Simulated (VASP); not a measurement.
VASP runs on ZrC (rock salt) share one base input (PBE GGA, plane waves, VASP's PBE PAW potentials (set 64)) and change the settings named in each case.

**KPOINTS**
```
Automatic mesh
0
G
  12 12 12
```

**INCAR**
```
ALGO = Normal
EDIFF = 1E-6
ENCUT = 520
GGA = PE
ISIF = 2
ISMEAR = 1
LASPH = .TRUE.
LCHARG = .FALSE.
LMAXMIX = 4
LREAL = .FALSE.
LWAVE = .FALSE.
NELM = 100
PREC = Accurate
SIGMA = 0.1
SYSTEM = ZrC
```

**POSCAR**
```
ZrC
3.2823470
  0.0000000000   0.7104218414   0.7037759871
  0.7138471344   0.0000000000   0.7037759871
  0.7138471344   0.7104218414   0.0000000000
Zr C
1 1
Cartesian
  0.0000000000   0.0000000000   0.0000000000
  0.7440885544   0.7104218414   0.7037759871
```

POTCAR, in this order: Zr_sv C (PBE.64 set). Program: vasp_std.

```json
[
 {"change": "base run", "E(σ→0) (eV/atom)": "-9.7003", "largest force (eV/Å)": "0.676", "−TS (eV)": "0.0002"},
 {"change": "ISMEAR = 0, NELECT = 15.5, SIGMA = 0.05", "E(σ→0) (eV/atom)": "-12.0309", "largest force (eV/Å)": "0.656", "−TS (eV)": "-0.0008"},
 {"change": "ISMEAR = 0, NELECT = 15.9, SIGMA = 0.05", "E(σ→0) (eV/atom)": "-10.1902", "largest force (eV/Å)": "0.672", "−TS (eV)": "-0.0004"},
 {"change": "ISMEAR = 0, NELECT = 15.98, SIGMA = 0.05", "E(σ→0) (eV/atom)": "-9.8003", "largest force (eV/Å)": "0.676", "−TS (eV)": "-0.0003"},
 {"change": "ISMEAR = 0, NELECT = 16.02, SIGMA = 0.05", "E(σ→0) (eV/atom)": "-9.5996", "largest force (eV/Å)": "0.689", "−TS (eV)": "-0.0006"},
 {"change": "ISMEAR = 0, NELECT = 16.1, SIGMA = 0.05", "E(σ→0) (eV/atom)": "-9.1929", "largest force (eV/Å)": "0.826", "−TS (eV)": "-0.0003"},
 {"change": "ISMEAR = 0, NELECT = 16.5, SIGMA = 0.05", "E(σ→0) (eV/atom)": "-7.0486", "largest force (eV/Å)": "0.959", "−TS (eV)": "-0.0013"}
]
```
Charged cells carry a uniform compensating background. Their total energies depend on the arbitrary zero of the average potential, so the fall in energy as electrons are removed doesn't mean that the charged cell is more stable.

Left out are runs that ran out of time, are held back, or changed the cell or the kind of run, fixed moments of cells without a moment, rows past the twelfth, gaps on odd meshes, pressures of charged cells and columns that move by less than the noise.

The compound is ZrC in the rock salt structure. The cell was not relaxed at this level, it is distorted from the ideal structure.
